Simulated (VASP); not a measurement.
Given:

```
CELL_PARAMETERS angstrom
      1.49990    -2.59790     0.00000
      1.49990     2.59790     0.00000
      0.00000     0.00000     3.27695
ATOMIC_POSITIONS crystal
  Al 0.00000 0.00000 0.00000
  B  0.33333 0.66667 0.50000
  B  0.66667 0.33333 0.50000
```

The numbers are results of TPSS meta-GGA, VASP's PBE PAW potentials (set 64) (plane waves; VASP), not measurements. Run with 520 eV cut-off, 13×13×10 Γ-centred mesh, tetrahedra with Blöchl corrections, potentials Al B.

Question: Give the energies of bands 2 to 7 at the high-symmetry points, in eV from the Fermi level.

Answer: 
| band | Γ | M | K | A | L | H |
|---|---|---|---|---|---|---|
| 2 | -5.36 | -11.30 | -10.16 | -11.48 | -9.81 | -8.59 |
| 3 | -1.67 | -4.74 | -9.49 | -1.01 | -7.04 | -8.28 |
| 4 | -1.67 | -1.55 | 0.17 | -1.01 | -5.19 | -5.33 |
| 5 | -0.86 | 0.96 | 0.17 | 4.53 | -4.06 | -5.33 |
| 6 | 3.42 | 1.20 | 4.10 | 4.53 | 3.58 | -1.66 |
| 7 | 3.42 | 3.16 | 4.10 | 6.47 | 4.76 | 8.90 |

It has no gap at this level: it comes out as a metal or semimetal.

The compound is AlB2 in the AlB2 type structure. It was relaxed first. The electron count is odd and the run is not spin-polarised, which forces a metal.
